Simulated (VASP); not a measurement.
# H-terminated Si(111): relaxation, ionisation energy and affinity, part 2 of 3

Where do the bulk band edges lie against the vacuum outside H-terminated Si(111)?

VASP 6.6.1, plane waves and PAW; the level of theory is named at each step.

So far, gap on the k-mesh (eV): step 3 (band edges of the bulk) 0.466.

### Step 4. Relaxing the slab

This step: PBEsol; plane waves and PAW (Si, H) (VASP 6.6.1).

System of this step: H-terminated Si(111). The cell holds 12 atoms: 10 Si and 2 H. Its edges and angles: a = 3.846 Å, b = 3.846 Å, c = 32.285 Å, α = 90.0°, β = 90.0°, γ = 60.0°. It derives from Si. 10 layers of Si at this functional's lattice, H on top and H below. Vacuum lies along c.

All atoms relax at the fixed cell.

Input file INCAR:

```
SYSTEM = Si5H
PREC = Normal
ENCUT = 320
EDIFF = 1E-05
NELM = 120
ISMEAR = 0
SIGMA = 0.03
LREAL = .FALSE.
ALGO = Fast
GGA = PS
NBANDS = 33
LORBIT = 11
LWAVE = .FALSE.
LCHARG = .FALSE.
KPAR = 4
IBRION = 2
NSW = 60
ISIF = 2
EDIFFG = -0.03
POTIM = 0.4
MAXMIX = 40
IDIPOL = 3
LDIPOL = .TRUE.
DIPOL = 0.5 0.5 0.5
```

Input file POSCAR:

```
Si5H
1.0
    3.8457604227      0.0000000000      0.0000000000
    1.9228802113      3.3305262229      0.0000000000
    0.0000000000      0.0000000000     32.2852135038
Si H
10 2
Direct
    0.3333333300      0.3333333300      0.2933231300
    0.6666666700      0.6666666700      0.3176380600
    0.6666666700      0.6666666700      0.3905828400
    0.0000000000      0.0000000000      0.4148977600
    0.0000000000      0.0000000000      0.4878425400
    0.3333333300      0.3333333300      0.5121574600
    0.3333333300      0.3333333300      0.5851022400
    0.6666666700      0.6666666700      0.6094171600
    0.6666666700      0.6666666700      0.6823619400
    0.0000000000      0.0000000000      0.7066768700
    0.3333333300      0.3333333300      0.2477914500
    0.0000000000      0.0000000000      0.7522085500
```

Input file KPOINTS:

```
Automatic mesh
0
Gamma
9 9 1
0 0 0
```

The projector-augmented-wave data sets are Si and H (PBE family, release 64).

Launch:

```console
$ mpirun -np 4 vasp_std
```

Log:

```text
[banner, memory and clock lines left out]
running    4 mpi-ranks, on    1 nodes
 distrk:  each k-point on    1 cores,    4 groups
 distr:  one band on    1 cores,    1 groups

 POSCAR found type information on POSCAR SiH
 POSCAR found :  2 types and      12 ions
 [... a notice as in an earlier step ...]

 LDA part: xc-table for (Slater+PW92), standard interpolation
 POSCAR, INCAR and KPOINTS ok, starting setup
 FFT: planning ... GRIDC
 FFT: planning ... GRID_SOFT
 FFT: planning ... GRID
 WAVECAR not read
 entering main loop
       N       E                     dE             d eps       ncg     rms          rms(c)
DAV:   1     0.124431287843E+03    0.12443E+03   -0.11256E+04   792   0.661E+02
DAV:   2    -0.530820547838E+02   -0.17751E+03   -0.17067E+03  1082   0.148E+02
DAV:   3    -0.649694352789E+02   -0.11887E+02   -0.11722E+02   973   0.384E+01
DAV:   4    -0.653945663606E+02   -0.42513E+00   -0.42413E+00  1288   0.855E+00
DAV:   5    -0.654028171974E+02   -0.82508E-02   -0.82477E-02  1136   0.114E+00    0.122E+01
RMM:   6    -0.642251375206E+02    0.11777E+01   -0.53613E-01   792   0.239E+00    0.726E+00
RMM:   7    -0.636698583693E+02    0.55528E+00   -0.13700E+00   807   0.394E+00    0.601E-01
RMM:   8    -0.636663811947E+02    0.34772E-02   -0.12251E-01   812   0.136E+00    0.251E-01
RMM:   9    -0.636676307131E+02   -0.12495E-02   -0.29852E-02   871   0.674E-01    0.263E-01
RMM:  10    -0.636680696617E+02   -0.43895E-03   -0.64080E-03   939   0.314E-01    0.283E-01
RMM:  11    -0.636669361883E+02    0.11335E-02   -0.20622E-03   821   0.149E-01    0.471E-01
RMM:  12    -0.636682985379E+02   -0.13623E-02   -0.33484E-03   797   0.189E-01    0.535E-01
RMM:  13    -0.636683633465E+02   -0.64809E-04   -0.33424E-04   828   0.706E-02    0.402E-01
RMM:  14    -0.636683846557E+02   -0.21309E-04   -0.82900E-05   747   0.363E-02    0.413E-01
RMM:  15    -0.636683106439E+02    0.74012E-04   -0.21601E-04   788   0.429E-02    0.167E-01
RMM:  16    -0.636689186113E+02   -0.60797E-03   -0.10326E-03   898   0.812E-02    0.186E-01
RMM:  17    -0.636692768985E+02   -0.35829E-03   -0.10853E-04   731   0.379E-02    0.201E-02
RMM:  18    -0.636696200584E+02   -0.34316E-03   -0.29351E-05   615   0.199E-02    0.111E-02
RMM:  19    -0.636696897395E+02   -0.69681E-04   -0.62121E-06   543   0.853E-03    0.230E-02
RMM:  20    -0.636697822157E+02   -0.92476E-04   -0.62134E-06   547   0.769E-03    0.168E-03
RMM:  21    -0.636697939746E+02   -0.11759E-04   -0.97980E-07   394   0.370E-03    0.532E-03
RMM:  22    -0.636698058669E+02   -0.11892E-04   -0.46652E-07   330   0.314E-03    0.384E-03
RMM:  23    -0.636698132878E+02   -0.74209E-05   -0.50397E-07   338   0.314E-03
   1 F= -.63669813E+02 E0= -.63669813E+02  d E =-.636698E+02
 curvature:   0.00 expect dE= 0.000E+00 dE for cont linesearch  0.000E+00
 trial: gam= 0.00000 g(F)=  0.920E-01 g(S)=  0.000E+00 ort = 0.000E+00 (trialstep = 0.100E+01)
 search vector abs. value=  0.920E-01
 bond charge predicted
       N       E                     dE             d eps       ncg     rms          rms(c)
DAV:   1    -0.636877924343E+02   -0.17987E-01   -0.11816E+00   923   0.458E+00    0.524E-01
RMM:   2    -0.636944283902E+02   -0.66360E-02   -0.76120E-02   805   0.126E+00    0.205E+00
RMM:   3    -0.636926855399E+02    0.17429E-02   -0.16319E-02   820   0.582E-01    0.396E-01
RMM:   4    -0.636928101656E+02   -0.12463E-03   -0.54340E-03   829   0.311E-01    0.227E-01
RMM:   5    -0.636932578307E+02   -0.44767E-03   -0.10028E-03   827   0.151E-01    0.533E-02
RMM:   6    -0.636934752569E+02   -0.21743E-03   -0.34443E-04   867   0.821E-02    0.959E-02
RMM:   7    -0.636934922919E+02   -0.17035E-04   -0.68470E-05   709   0.342E-02    0.745E-02
RMM:   8    -0.636935182660E+02   -0.25974E-04   -0.23272E-05   589   0.181E-02    0.331E-02
RMM:   9    -0.636935477955E+02   -0.29530E-04   -0.53001E-06   535   0.102E-02    0.274E-02
RMM:  10    -0.636935651768E+02   -0.17381E-04   -0.25134E-06   517   0.681E-03    0.240E-02
RMM:  11    -0.636935714361E+02   -0.62593E-05   -0.28527E-06   507   0.610E-03
   2 F= -.63693571E+02 E0= -.63693571E+02  d E =-.237581E-01
[...]
3 F= -.63700037E+02 E0= -.63700037E+02  d E =-.302241E-01
[...]
4 F= -.63700027E+02 E0= -.63700027E+02  d E =-.302137E-01
 curvature:  -0.38 expect dE=-0.135E-03 dE for cont linesearch -0.123E-04
 ZBRENT: accuracy reached
 trial: gam= 0.02265 g(F)=  0.357E-03 g(S)=  0.000E+00 ort =-0.173E-02 (trialstep = 0.938E+00)
 search vector abs. value=  0.326E-03
 bond charge predicted
       N       E                     dE             d eps       ncg     rms          rms(c)
DAV:   1    -0.637001985188E+02   -0.17201E-03   -0.29532E-03   890   0.207E-01    0.292E-02
RMM:   2    -0.637002096095E+02   -0.11091E-04   -0.26954E-04   810   0.671E-02    0.744E-02
RMM:   3    -0.637002120162E+02   -0.24067E-05   -0.78495E-05   768   0.358E-02
   5 F= -.63700212E+02 E0= -.63700212E+02  d E =-.185019E-03
 trial-energy change:   -0.000185  1 .order   -0.000184   -0.000298   -0.000070
 step:   1.2263(harm=  1.2263)  dis= 0.00249  next Energy=   -63.700222 (dE=-0.195E-03)
 reached required accuracy - stopping structural energy minimisation
```

It took 59 s on 4 MPI ranks of Intel Xeon Platinum 8488C (Sapphire Rapids), shared host; peak memory 0.99 GiB.

Parts of OUTCAR (step 4):

```text
  LATTYP: Found a hexagonal cell.
 ALAT       =     3.8457604227
 C/A-ratio  =     8.3950142379

 Subroutine GETGRP returns: Found 12 space group operations
 (whereof  6 operations were pure point group operations)

The static configuration has the point symmetry C_3v.
 The point group associated with its full space group is D_3d.

 Found     12 irreducible k-points:

   k-points           NKPTS =     12   k-points in BZ     NKDIM =     12   number of bands    NBANDS=     33

   dimension x,y,z NGX =    18 NGY =   18 NGZ =  144
   dimension x,y,z NGXF=    36 NGYF=   36 NGZF=  288

   ENCUT  =  320.0 eV  23.52 Ry    4.85 a.u.   5.61  5.61 47.09*2*pi/ulx,y,z

   NELECT =      42.0000    total number of electrons

 dipolmoment           0.000000      0.000000      0.000000 electrons x Angstroem

 E-fermi :   0.5792

 k-point     1 :       0.0000    0.0000    0.0000
  band No.  band energies     occupation
    ...
     17      -0.1784      2.00000
     18       0.1483      2.00000
     19       0.1483      2.00000
     20       0.4153      2.00000
     21       0.4153      2.00000
     22       2.0211      0.00000
     23       2.1860      0.00000
     24       2.4454      0.00000
     25       2.7774      0.00000
     26       3.0038      0.00000
    ...

 k-point     2 :       0.1111    0.0000    0.0000
  band No.  band energies     occupation
    ...
     17      -0.4878      2.00000
     18      -0.4286      2.00000
     19      -0.2168      2.00000
     20      -0.0546      2.00000
     21       0.2440      2.00000
     22       2.6360      0.00000
     23       2.6801      0.00000
     24       2.7752      0.00000
     25       3.0213      0.00000
     26       3.2691      0.00000
    ...

  Total       -0.4220882     -0.4220882     -0.7187954      0.0000000      0.0000000      0.0000000
  in kB       -1.6353664     -1.6353664     -2.7849483      0.0000000      0.0000000      0.0000000
  external PRESSURE =      -2.0185604 kB  Pullay stress =       0.0000000 kB

  energy-cutoff  :      320.00
  volume of cell :      413.52
      direct lattice vectors                 reciprocal lattice vectors
     3.845760423  0.000000000  0.000000000     0.260026598 -0.150126426  0.000000000
     1.922880211  3.330526223  0.000000000     0.000000000  0.300252853  0.000000000
     0.000000000  0.000000000 32.285213504     0.000000000  0.000000000  0.030973932

 POSITION                                       TOTAL-FORCE (eV/Angst)
 -----------------------------------------------------------------------------------
      1.92288      1.11018      9.49300        -0.000000      0.000000     -0.007844
      3.84576      2.22035     10.25369         0.000000     -0.000000      0.019126
      3.84576      2.22035     12.60755         0.000000     -0.000000     -0.001144
      3.84576      0.00000     13.39497        -0.000000      0.000000     -0.009067
      0.00000      0.00000     15.74990        -0.000000     -0.000000     -0.001538
      1.92288      1.11018     16.53531         0.000000     -0.000000      0.001538
      1.92288      1.11018     18.89024        -0.000000     -0.000000      0.009067
      3.84576      2.22035     19.67766        -0.000000     -0.000000      0.001144
      3.84576      2.22035     22.03152        -0.000000     -0.000000     -0.019126
      1.92288      3.33053     22.79221         0.000000      0.000000      0.007844
      1.92288      1.11018      7.98216         0.000000      0.000000      0.018505
      0.00000      0.00000     24.30306        -0.000000     -0.000000     -0.018505
 -----------------------------------------------------------------------------------
    total drift:                                0.000000      0.000000      0.000005

  FREE ENERGIE OF THE ION-ELECTRON SYSTEM (eV)
  ---------------------------------------------------
  free  energy   TOTEN  =       -63.7002120162 eV

  energy  without entropy=      -63.7002120162  energy(sigma->0) =      -63.70021202

 vacuum level on the upper side and lower side of the slab         4.935         4.935

 total charge
# of ion       s       p       d       tot
------------------------------------------
    1        0.744   0.967   0.000   1.711
    2        0.748   0.955   0.000   1.703
    3        0.751   0.939   0.000   1.690
    4        0.752   0.938   0.000   1.690
    5        0.752   0.938   0.000   1.690
    6        0.752   0.938   0.000   1.690
    7        0.752   0.938   0.000   1.690
    8        0.751   0.939   0.000   1.690
    9        0.748   0.955   0.000   1.703
   10        0.744   0.967   0.000   1.711
   11        0.547   0.012   0.000   0.560
   12        0.547   0.012   0.000   0.560
--------------------------------------------------
tot          8.591   9.499   0.000  18.089

[... 1 part as in an earlier step ...]

[... 7 further parts left out ...]
```

The run keeps the 12 symmetry operations of its start, so it cannot find a distortion of lower symmetry.

The steps of the relaxation:

```
step  energy less that of the first step (eV)  largest force (eV/Å)
   1                                   0.0000                0.8533
   2                                  -0.0238                0.3574
   3                                  -0.0302                0.0520
   4                                  -0.0302                0.0553
   5                                  -0.0304                0.0191
```

The atoms that moved most (Å):

```
atom     dx     dy      dz  length
 Si1  0.000  0.000   0.023   0.023
Si10  0.000  0.000  -0.023   0.023
 H11  0.000  0.000  -0.018   0.018
 H12  0.000  0.000   0.018   0.018
```

The relaxed structure:

```xyz
12
Lattice="3.8458 0.0000 0.0000 1.9229 3.3305 0.0000 0.0000 0.0000 32.2852" Properties=species:S:1:pos:R:3
Si    1.9229    1.1102    9.4930
Si    3.8458    2.2204   10.2537
Si    3.8458    2.2204   12.6076
Si    0.0000    0.0000   13.3950
Si    0.0000    0.0000   15.7499
Si    1.9229    1.1102   16.5353
Si    1.9229    1.1102   18.8902
Si    3.8458    2.2204   19.6777
Si    3.8458    2.2204   22.0315
Si    0.0000    0.0000   22.7922
H     1.9229    1.1102    7.9822
H     0.0000    0.0000   24.3031
```

This step gave:

- electronic cycles: 44
- electrons: 42
- free energy (TOTEN): -63.7002 eV
- Fermi energy: 0.5792 eV
- dipole moment: 0, 0, 0 e·Å
- gap on the k-mesh: 0.7766 eV
- least direct gap on the k-mesh: 1.606 eV

The run ended after 5 ionic steps, 0.030 eV below its first step, once the forces on the free atoms met EDIFFG = -0.03.

(Part 2 of 3 ends here.)

[Lines on the potential files, build, host, timing and source positions are cut from VASP's logs without a mark.]

[Logs are printed without paths, hosts, clocks, repeated set-up lines and the standing remarks that a program may print on its own settings, such as how far it seeks lower states.]

[Hosts, paths, dates, database ids (printed as entryN), source tags and the programs' standing remarks are cut or masked in the printed files.]

[Runs that stopped without an error message from VASP are left out.]

[In band tables of VASP the shares of atoms and orbitals are scaled to a sum of 1 inside the atoms' spheres.]
